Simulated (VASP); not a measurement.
A convergence study with VASP on HfO2 (fluorite): a few settings are varied, all else stays as given below, so the limit is that of these other settings. The cell's lengths are 1 % over those of the tabulated start and one atom is moved, so it is off equilibrium.

```yaml
crystal:
  lattice:
    - [0.00000, 2.56540, 2.56540]
    - [2.56540, 0.00000, 2.56540]
    - [2.56540, 2.56540, 0.00000]
  atoms:
    - { symbol: Hf, position: [0.00000, 0.00000, 0.00000] }
    - { symbol: O, position: [0.25000, 0.25000, 0.25000] }
    - { symbol: O, position: [0.73819, 0.76181, 0.76181] }
```

All values below come from PBE GGA, VASP's PBE PAW potentials (set 64) (plane waves; VASP 6.6.1). The last row used: ADDGRID = .TRUE., 600 eV cut-off, 8×8×8 Γ-centred mesh, Gaussian smearing of 0.050 eV, potentials Hf_pv O.

Unless said otherwise, spin-orbit coupling is left out, though it shifts the bands of the heavy elements here. Gaps are read on the run's mesh, which can miss a band edge.

| setting | E (eV/atom) | pressure (GPa) | largest force (eV/Å) | gap on the mesh (eV) | plane waves |
|---|---|---|---|---|---|
| ADDGRID = unset, ENCUT = 300, PREC = Low | -10.1803 | -52.36 | 0.603 | 3.794 | 415 |
| ADDGRID = unset, ENCUT = 300, PREC = Normal | -10.1800 | -52.38 | 0.607 | 3.794 | 415 |
| ADDGRID = .TRUE., ENCUT = 300, PREC = Normal | -10.1800 | -52.38 | 0.608 | 3.794 | 415 |
| ADDGRID = unset, ENCUT = 300, PREC = Accurate | -10.1779 | -52.28 | 0.607 | 3.792 | 415 |
| ADDGRID = .TRUE., ENCUT = 300, PREC = Accurate | -10.1779 | -52.28 | 0.607 | 3.792 | 415 |
| ADDGRID = unset, ENCUT = 400, PREC = Low | -10.0816 | -13.55 | 0.571 | 3.708 | 636 |
| ADDGRID = unset, ENCUT = 400, PREC = Normal | -10.0812 | -13.57 | 0.575 | 3.708 | 636 |
| ADDGRID = .TRUE., ENCUT = 400, PREC = Normal | -10.0812 | -13.57 | 0.576 | 3.708 | 636 |
| ADDGRID = unset, ENCUT = 400, PREC = Accurate | -10.0795 | -13.68 | 0.576 | 3.708 | 636 |
| ADDGRID = .TRUE., ENCUT = 400, PREC = Accurate | -10.0795 | -13.68 | 0.576 | 3.708 | 636 |
| ADDGRID = unset, ENCUT = 500, PREC = Low | -10.0682 | -7.82 | 0.576 | 3.697 | 877 |
| ADDGRID = unset, ENCUT = 500, PREC = Normal | -10.0677 | -7.84 | 0.581 | 3.696 | 877 |
| ADDGRID = .TRUE., ENCUT = 500, PREC = Normal | -10.0677 | -7.84 | 0.581 | 3.696 | 877 |
| ADDGRID = unset, ENCUT = 500, PREC = Accurate | -10.0676 | -7.86 | 0.581 | 3.696 | 877 |
| ADDGRID = .TRUE., ENCUT = 500, PREC = Accurate | -10.0676 | -7.86 | 0.581 | 3.696 | 877 |
| ADDGRID = unset, ENCUT = 600, PREC = Low | -10.0698 | -7.99 | 0.575 | 3.698 | 1158 |
| ADDGRID = unset, ENCUT = 600, PREC = Normal | -10.0693 | -8.01 | 0.581 | 3.698 | 1158 |
| ADDGRID = .TRUE., ENCUT = 600, PREC = Normal | -10.0693 | -8.01 | 0.580 | 3.698 | 1158 |
| ADDGRID = unset, ENCUT = 600, PREC = Accurate | -10.0693 | -8.01 | 0.580 | 3.698 | 1158 |
| ADDGRID = .TRUE., ENCUT = 600, PREC = Accurate | -10.0693 | -8.01 | 0.580 | 3.698 | 1158 |

Left out are rungs that failed or repeat a setting and relaxations that didn't move; long series are thinned to 24 rows.

The compound is HfO2 in the fluorite structure, the high-temperature cubic form, which is unstable at 0 K; the monoclinic form is the stable one. The cell was not relaxed at this level, it is distorted from the ideal structure.
